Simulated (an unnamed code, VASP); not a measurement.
Zr2CO2: VASP beside the unnamed code

```
Zr C O
1.0
     3.19535    0.00000    0.00000
    -1.59768    2.76726    0.00000
     0.00000    0.00000   34.00000
Zr C O
2 1 2
Direct
  0.33333 0.66667 0.54346
  0.66667 0.33333 0.45654
  0.00000 0.00000 0.50000
  0.00000 0.00000 0.57519
  0.00000 0.00000 0.42481
```

The cell was built by a generator and needn't be a form met in nature.

Alike in both runs: functional PBE; dispersion D3(BJ); k mesh 9 × 9 × 1; occupations gaussian, width 0.1 eV; no spin polarisation.

The unnamed code relaxed the structure, and its values are those at the end. VASP's run is a single point on that final structure, the one shown.

|  | VASP | unnamed code |
| --- | --- | --- |
| version | VASP 6.6.1 | unnamed code |
| potentials or method | VASP PAW PBE potentials, release 64 (Zr_sv, C, O) | scalar-relativistic, plane waves, PAW |
| plane-wave cutoff (eV) | 520 | 420 |
| valence electrons in the cell | 40 | 40 |

```csv
,VASP,unnamed code,unnamed code less VASP
gap on the k mesh at the Fermi level (eV),0.55,0.55,-0.001
least direct gap on the mesh (eV),0.65,0.65,+0.001
rms of the force components (eV/Å),0.010,0.000,-0.0101
```

With one functional, cell and mesh, what is left measures potentials, basis and numerics.

A hybrid or GW would open this gap; PBE tends to underestimate it.
